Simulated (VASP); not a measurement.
Method: PBE GGA, VASP's PBE PAW potentials (set 64) (plane waves; VASP 6.6.1).

VASP input:

### KPOINTS
```
Automatic mesh
0
Gamma
 1 1 1
0 0 0
```

**INCAR**
```
! general
SYSTEM    =Zn36O35S
PREC      =Normal
ENCUT     =400
LREAL     =Auto
LASPH     =.TRUE.
ISYM      =0
NELECT    =647.0

! electronic loop
EDIFF     =1E-6
NELM      =100
NELMIN    =4
ALGO      =Fast
LMAXMIX   =4

! smearing
ISMEAR    =0
SIGMA     =0.05

! functional
GGA       =PE

! spin
ISPIN     =2
MAGMOM    =72*0.0139
NUPDOWN   =1

! output
LWAVE     =.TRUE.
LCHARG    =.FALSE.
LORBIT    =11

! other
LHYPERFINE=.TRUE.
```

File POSCAR:
```
Zn36O35S
1
    4.9323206973    -8.5430314063     0.0000000000
    4.9323206973     8.5430314063     0.0000000000
    0.0000000000     0.0000000000    10.5847754337
Zn O S
36 35 1
Direct
  0.2237195848   0.1117137926   0.2496880540
  0.1098522132   0.2215946309   0.0027295930
  0.2179498952   0.1094545612   0.7532550381
  0.1106583691   0.2218444959   0.4998150677
  0.2237644043   0.4453408240   0.2495930655
  0.1113457530   0.5559159502   0.0022939849
  0.2182055672   0.4418691183   0.7530989337
  0.1120152267   0.5564852631   0.5016970578
  0.2222725191   0.7777665934   0.2505434952
  0.1114352458   0.8886826275   0.0024885316
  0.2221668591   0.7777686418   0.7522567275
  0.1119446054   0.8884050107   0.5017050626
  0.5543348211   0.1115656947   0.2498544306
  0.4432438413   0.2199089094   0.9934183400
  0.5579433474   0.1093236414   0.7531872409
  0.4315861612   0.1963203719   0.5109425070
  0.5557940824   0.4444030412   0.2246344433
  0.4432566450   0.5566757767   0.9934416148
  0.5557977999   0.4442746427   0.7471178996
  0.4318732301   0.5680080924   0.5107719104
  0.5544318020   0.7760906089   0.2497307138
  0.4440369909   0.8886800459   0.0024329120
  0.5578534802   0.7815384221   0.7530739131
  0.4432832668   0.8879228460   0.5017926162
  0.8886145739   0.1109967144   0.2514635461
  0.7782166296   0.2216456929   0.0028789586
  0.8886621356   0.1110483839   0.7508625090
  0.7776952580   0.2222627254   0.4998158961
  0.8885536864   0.4456301084   0.2497499143
  0.7802819479   0.5568453721   0.9933681157
  0.8907490254   0.4419912656   0.7532035187
  0.8039249647   0.5686034355   0.5110523011
  0.8884822541   0.7763689401   0.2497149568
  0.7782349033   0.8899429677   0.0027224482
  0.8906780900   0.7820440593   0.7532679155
  0.7778418510   0.8887665496   0.4999324035
  0.2180660308   0.1068881925   0.4395955200
  0.1112355064   0.2223053007   0.1921741677
  0.2192796098   0.1098467100   0.9411286024
  0.1105841350   0.2219266364   0.6893651677
  0.2181858678   0.4441990838   0.4395596934
  0.1113240271   0.5557493697   0.1912755391
  0.2193670413   0.4426565126   0.9410189274
  0.1115870302   0.5561247940   0.6905585319
  0.2222119216   0.7775804064   0.4406285519
  0.1112848318   0.8888523716   0.1914234441
  0.2222855589   0.7777911847   0.9412683752
  0.1114604482   0.8886836830   0.6905689910
  0.5552429917   0.1064746414   0.4397723690
  0.4421149132   0.2177719615   0.1821842122
  0.5571756175   0.1098802874   0.9410939293
  0.4417853791   0.2170768915   0.6977276162
  0.4422735013   0.5576273722   0.1821995940
  0.5556944183   0.4444645931   0.9377952707
  0.4420266804   0.5577436031   0.6975842192
  0.5555452276   0.7817095257   0.4396558946
  0.4442804657   0.8887629773   0.1913536757
  0.5572244580   0.7806248426   0.9410313545
  0.4438525288   0.8884421202   0.6906959924
  0.8886264523   0.1109185057   0.4407722660
  0.7774788455   0.2224966811   0.1923442033
  0.8887176513   0.1110481094   0.9404533643
  0.7778227728   0.2221254648   0.6893934247
  0.8934482335   0.4446770702   0.4396511469
  0.7824284672   0.5579721197   0.1821665173
  0.8901129956   0.4427152105   0.9411034128
  0.7829884914   0.5581918639   0.6978023798
  0.8933926883   0.7820080854   0.4396260832
  0.7774842627   0.8884261689   0.1921661347
  0.8902620448   0.7808347364   0.9411623345
  0.7778534205   0.8890705625   0.6894600888
  0.5561164523   0.4442315419   0.4388593673
```

POTCAR, in this order: Zn O S (PBE.64 set). Program: vasp_gam. Read from the step before: WAVECAR.

Output of the run:

File OSZICAR:
```
       N       E                     dE             d eps       ncg     rms          rms(c)
DAV:   1    -0.318093428036E+03   -0.31809E+03   -0.18068E-05  1904   0.519E-02    0.895E-03
RMM:   2    -0.318093427199E+03    0.83668E-06   -0.87606E-06  1708   0.843E-03    0.299E-03
RMM:   3    -0.318093427233E+03   -0.34008E-07   -0.11361E-06  1151   0.233E-03    0.162E-03
RMM:   4    -0.318093427212E+03    0.21377E-07   -0.35498E-07  1054   0.129E-03
   1 F= -.31809343E+03 E0= -.31807925E+03  d E =-.283519E-01  mag=     1.0000
```

### OUTCAR
```
------------------------ aborting loop because EDIFF is reached ----------------------------------------
  FORCE on cell =-STRESS in cart. coord.  units (eV):
  Direction    XX          YY          ZZ          XY          YZ          ZX
  --------------------------------------------------------------------------------------
  Total      -19.7082485    -19.2279518    -22.1152474     -0.0056435     -0.0032054      0.0038081
  in kB      -35.3984020    -34.5357311    -39.7216637     -0.0101364     -0.0057572      0.0068398
  external PRESSURE =     -36.5519323 kB  Pullay stress =       0.0000000 kB
  volume of cell :      892.02
      direct lattice vectors                 reciprocal lattice vectors
     4.932320697 -8.543031406  0.000000000     0.101372159 -0.058527234  0.000000000
     4.932320697  8.543031406  0.000000000     0.101372159  0.058527234  0.000000000
     0.000000000  0.000000000 10.584775434     0.000000000  0.000000000  0.094475316
 POSITION                                       TOTAL-FORCE (eV/Angst)
 -----------------------------------------------------------------------------------
      1.65446     -0.95687      2.64289        -0.007585      0.000382      0.006016
      1.63480      0.95462      0.02889        -0.004556     -0.000035      0.004282
      1.61486     -0.92688      7.97304        -0.002794     -0.001040     -0.009450
      1.64001      0.94987      5.29043         0.010335     -0.002425     -0.002570
      3.30024      1.89293      2.64189        -0.001027      0.004265      0.008179
      3.29115      3.79798      0.02428         0.008976      0.003958      0.010281
      3.25570      1.91076      7.97138        -0.003319      0.003384     -0.009493
      3.29726      3.79712      5.31035        -0.009080      0.002767     -0.001138
      4.93251      4.74560      2.65195        -0.002414     -0.001099      0.018383
      4.93290      6.64005      0.02634        -0.000376     -0.001939      0.007130
      4.93200      4.74652      7.96247         0.001745     -0.003242      0.002603
      4.93405      6.63333      5.31044        -0.002423      0.006561     -0.001185
      3.28443     -3.78259      2.64465         0.001491     -0.007096      0.000022
      3.27088     -1.90796     10.51511        -0.007390     -0.005048     -0.003494
      3.29117     -3.83257      7.97232        -0.003121     -0.003235     -0.006404
      3.09704     -2.00988      5.40821         0.005823      0.017595     -0.003922
      4.93329     -0.95162      2.37771         0.001978      0.008998     -0.005890
      4.93199      0.96894     10.51536         0.003464      0.006710     -0.005153
      4.93268     -0.95275      7.90808        -0.001732      0.003768     -0.007057
      4.93174      1.16300      5.40641        -0.004349     -0.013487     -0.006291
      6.56256      1.89364      2.64334         0.005501      0.001045      0.005041
      6.57339      3.79860      0.02575        -0.004690     -0.000128      0.001922
      6.60631      1.91095      7.97112         0.006066      0.003926     -0.000913
      6.56594      3.79857      5.31136         0.007698     -0.002561      0.003062
      4.93040     -6.64321      2.66169         0.000459     -0.001860      0.004107
      4.93164     -4.75480      0.03047        -0.001196     -0.003255      0.003598
      4.93089     -6.64318      7.94771         0.000648     -0.004253      0.006420
      4.93211     -4.74508      5.29044        -0.000820     -0.001413     -0.005980
      6.58062     -3.78391      2.64355        -0.000884     -0.002660      0.001416
      6.59514     -1.90883     10.51458         0.007493     -0.002792      0.002532
      6.57350     -3.83375      7.97249         0.000895     -0.002456     -0.007248
      6.76975     -2.01036      5.40937        -0.007515      0.004516     -0.008822
      8.21158     -0.95779      2.64318         0.000967      0.000843      0.003270
      8.22799      0.95433      0.02882         0.002248      0.001640      0.005098
      8.25040     -0.92806      7.97317         0.003307      0.000745     -0.006024
      8.22025      0.94763      5.29167         0.000640      0.000424     -0.005471
      1.60278     -0.94980      4.65302         0.005878     -0.006307      0.010529
      1.64513      0.94887      2.03412        -0.003495     -0.001406      0.003165
      1.62336     -0.93489      9.96163         0.002732      0.000757     -0.000388
      1.64005      0.95120      7.29678        -0.002231      0.002369      0.002163
      3.26710      1.93084      4.65264         0.007773     -0.003350      0.010139
      3.29022      3.79674      2.02461         0.011084      0.007401      0.005575
      3.26531      1.90757      9.96047        -0.000403     -0.001362     -0.001265
      3.29337      3.79770      7.30941         0.001306      0.004410      0.007448
      4.93130      4.74453      4.66395         0.005191     -0.001751      0.004494
      4.93300      6.64278      2.02617         0.001124     -0.013899      0.005532
      4.93270      4.74570      9.96311        -0.006044     -0.000634      0.002491
      4.93303      6.63984      7.30952        -0.003118     -0.006345      0.002958
      3.26380     -3.83384      4.65489         0.002062      0.004321      0.002694
      3.25477     -1.91657      1.92838        -0.001223     -0.002090     -0.002689
      3.29013     -3.82126      9.96127         0.002607      0.005935     -0.000297
      3.24972     -1.91969      7.38529        -0.001874     -0.000351     -0.016657
      4.93183      0.98547      1.92854         0.000217     -0.007177     -0.002164
      4.93310     -0.95024      9.92635        -0.000849      0.001743      0.010043
      4.93119      0.98857      7.38377         0.000728     -0.000008     -0.015704
      6.59577      1.93213      4.65366        -0.006681     -0.006560      0.009084
      6.57500      3.79723      2.02544        -0.009866      0.007409      0.008124
      6.59870      1.90852      9.96061        -0.005732     -0.004714     -0.001881
      6.57130      3.79814      7.31086        -0.003938      0.003481     -0.002154
      4.93008     -6.64398      4.66548         0.000129      0.001913     -0.005084
      4.93220     -4.74123      2.03592        -0.003431     -0.002447     -0.000149
      4.93117     -6.64366      9.95449         0.004545     -0.000125     -0.003489
      4.93207     -4.74734      7.29707         0.000411     -0.005354     -0.002676
      6.60006     -3.83387      4.65361        -0.002614      0.001481      0.011017
      6.61129     -1.91754      1.92819        -0.001788     -0.000810     -0.005890
      6.57394     -3.82213      9.96137        -0.000195      0.005119     -0.002538
      6.61513     -1.92044      7.38608         0.004197     -0.002774     -0.017010
      8.26361     -0.95156      4.65334        -0.005586      0.001063      0.011441
      8.21680      0.94778      2.03404         0.005042      0.003189      0.005911
      8.24239     -0.93484      9.96199        -0.004596     -0.005403     -0.003847
      8.22180      0.95013      7.29778         0.006211      0.004465     -0.001693
      4.93404     -0.95584      4.64523        -0.002034      0.006305     -0.024092
 -----------------------------------------------------------------------------------
    total drift:                                0.002449     -0.000944     -0.034671
  FREE ENERGIE OF THE ION-ELECTRON SYSTEM (eV)
  ---------------------------------------------------
  free  energy   TOTEN  =      -318.0934272118 eV

  energy  without entropy=     -318.0650753091  energy(sigma->0) =     -318.07925126

 total charge

# of ion       s       p       d       tot
------------------------------------------
    1        0.437   0.453   9.887  10.777
    2        0.440   0.457   9.889  10.787
    3        0.443   0.464   9.891  10.798
    4        0.436   0.452   9.887  10.775
    5        0.437   0.453   9.887  10.776
    6        0.440   0.459   9.889  10.788
    7        0.443   0.464   9.891  10.798
    8        0.449   0.477   9.891  10.817
    9        0.440   0.457   9.888  10.785
   10        0.440   0.459   9.890  10.789
   11        0.439   0.455   9.889  10.782
   12        0.449   0.477   9.891  10.816
...
```
(Selected blocks of OUTCAR.)

At this cut-off the stress carries a Pulay error, which pulls relaxed volumes low. The cell is charged, with a uniform compensating background.  The supercell is sampled at Γ alone, which is coarse: total energies, pressure and levels can be off, energies of defects by several tenths of an eV.

The cell is a supercell with a defect, built from ZnO (wurtzite): S_O, charge +1.
